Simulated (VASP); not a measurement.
TaC (rock salt) is relaxed at rising pressure, each step from the one before. Symmetry mostly holds the structure type, and other phases were not tried. The mesh follows the cell, and a change of mesh leaves a small step in the series.

Here is the system:

```
TaC
1.0
    0.00000     2.23929     2.23929
    2.23929     0.00000     2.23929
    2.23929     2.23929     0.00000
Ta C
1 1
Direct
  0.00000   0.00000   0.00000
  0.50000   0.50000   0.50000
```

All values below come from PBE GGA, VASP's PBE PAW potentials (set 64) (plane waves; VASP). Settings: 620 eV cut-off, 14×14×14 Γ-centred mesh, first-order Methfessel-Paxton smearing of 0.10 eV, potentials Ta_pv C.

Unless said otherwise, spin-orbit coupling is left out, though it shifts the bands of the heavy elements here.

| P (GPa) | V (Å³/atom) | H − H(0) (eV/atom) | space group | gap on the mesh (eV) | k-mesh |
|---|---|---|---|---|---|
| 0 | 11.23 | 0.000 | Fm-3m | 0.00 | 14×14×14 |
| 5 | 11.06 | 0.348 | Fm-3m | 0.00 | 14×14×14 |
| 10 | 10.91 | 0.691 | Fm-3m | 0.00 | 14×14×14 |
| 20 | 10.63 | 1.363 | Fm-3m | 0.00 | 14×14×14 |
| 30 | 10.38 | 2.018 | Fm-3m | 0.00 | 14×14×14 |
| 45 | 10.06 | 2.976 | Fm-3m | 0.00 | 15×15×15 |

Pressures at which the relaxation failed are left out.

The compound is TaC in the rock salt structure. The electron count is odd and the run is not spin-polarised, which forces a metal.
